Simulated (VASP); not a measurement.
Consider the following.

```
CELL_PARAMETERS angstrom
     -2.60615     2.60615     2.60615
      2.60615    -2.60615     2.60615
      2.60615     2.60615    -2.60615
ATOMIC_POSITIONS crystal
  K  0.00000 0.00000 0.00000
```

The numbers are results of PBEsol GGA, VASP's PBE PAW potentials (set 64) (plane waves; VASP 6.6.1), not measurements. Numerical set-up: 480 eV cut-off, 10×10×10 Γ-centred mesh, first-order Methfessel-Paxton smearing of 0.10 eV, potentials K_sv.

Energy and stress use the plane-wave basis of the starting cell.

### Question
The ions, cell shape and volume at an external pressure of 15.0 GPa are relaxed. Give the cell that the relaxation ends in.

### Answer

```
CELL_PARAMETERS angstrom
     -1.94962     1.94962     1.94962
      1.94962    -1.94962     1.94962
      1.94962     1.94962    -1.94962
ATOMIC_POSITIONS crystal
  K  0.00000 0.00000 0.00000
```
Space group Im-3m (229), at a tolerance of 0.03 Å.

### Question
How do energy and volume change from the first to the last step?

### Answer
The energy (σ→0) changes by +1024.5 meV/atom and the volume by -58.1 %, in 19 ionic steps.

```
step  E(σ→0) (eV)  max force (eV/Å)  pressure (GPa)  volume (Å³)
----  -----------  ----------------  --------------  -----------
1         -1.1297             0.000            0.00        70.80
2          0.8748             0.000           28.29        22.28
3         -0.0244             0.000           16.25        28.81
4         -0.1213             0.000           14.76        29.82
5         -0.1212             0.000           14.76        29.81
6         -0.1208             0.000           14.77        29.81
7         -0.1208             0.000           14.77        29.81
8         -0.1208             0.000           14.77        29.81
9         -0.1208             0.000           14.77        29.81
10        -0.1208             0.000           14.77        29.81
11        -0.1208             0.000           14.77        29.81
12        -0.1207             0.000           14.76        29.81
13        -0.1206             0.000           14.77        29.81
14        -0.1204             0.000           14.77        29.80
15        -0.1199             0.000           14.78        29.80
16        -0.1189             0.000           14.80        29.79
17        -0.1170             0.000           14.83        29.77
18        -0.1131             0.000           14.89        29.73
19        -0.1053             0.000           15.00        29.64
```

The compound is K in the bcc structure. This run relaxes it under an external pressure of 15 GPa. Symmetry was kept, so distortions that lower it aren't found.
